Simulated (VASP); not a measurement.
Here is the system:

```
FeRh
1.0
    2.99209     0.00000     0.00000
    0.00000     2.99209     0.00000
    0.00000     0.00000     2.99209
Fe Rh
1 1
Direct
  0.99555   0.99694   0.99457
  0.50445   0.50306   0.50543
```

Method: PBEsol GGA, VASP's PBE PAW potentials (set 64) (plane waves; VASP 6.6.1). Numerical set-up: 300 eV cut-off, 6×6×6 Γ-centred mesh, Fermi-Dirac smearing of 0.10 eV, potentials Fe Rh_pv.

At this cut-off the stress carries a Pulay error, which pulls relaxed volumes low. Energy and stress use the plane-wave basis of the starting cell. The run starts ferromagnetic; the two-atom cell can't hold the antiferromagnetic order that FeRh has at low temperature.

The ions, cell shape and volume are relaxed. Predict the relaxed structure.

```
FeRh
1.0
    2.95918     0.00075     0.00131
    0.00075     2.95966     0.00091
    0.00131     0.00091     2.95872
Fe Rh
1 1
Direct
  0.00007   0.00005   0.00009
  0.49993   0.49995   0.49991
```
Space group Pm-3m (221), at a tolerance of 0.03 Å. The cell ends with 4.04 μB, on the sites 3.04 0.97 μB.

How do energy and volume change from the first to the last step?

The energy (σ→0) changes by -11.1 meV/atom and the volume by -3.3 %, in 5 ionic steps.

The structure comes from a computed database's FeRh entry; how it stands against other phases isn't given here. In the starting cell atoms are displaced from their ideal sites. This run relaxes it. The k-mesh is coarse (spacing up to 0.35 per Å, 2π included), so the numbers may not be converged in it. The run is one of a series of settings (EDIFFG = -0.01, IBRION = 2, ISIF = 3, NSW = 50 against the base run), some of them coarse on purpose.
